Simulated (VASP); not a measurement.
A 63-atom supercell of InP (zinc blende) holds P vacancy in charge state +2. It is relaxed twice, with the total moment held at 1 and at 3 μB. Computed with PBE GGA, VASP's PBE PAW potentials (set 64) (plane waves; VASP). Numerical set-up: PREC = Normal, LREAL = Auto, ISYM = 0, NELECT = 249.0, EDIFF = 1E-5, 400 eV cut-off, 1×1×1 Γ-centred mesh, Gaussian smearing of 0.050 eV, potentials In P.

The cell is charged, with a uniform compensating background. The supercell is sampled at Γ alone, which is coarse: total energies, pressure and levels can be off, energies of defects by several tenths of an eV.

Question: Which spin state lies lower, and by how much?

Answer: The state with 1 μB lies lower, by 0.76 eV. Its unpaired spin is spread over the cell, as for a hole at the top of the host's valence band, and isn't localised at the vacancy.

The cell is a supercell with a defect, built from InP (zinc blende).
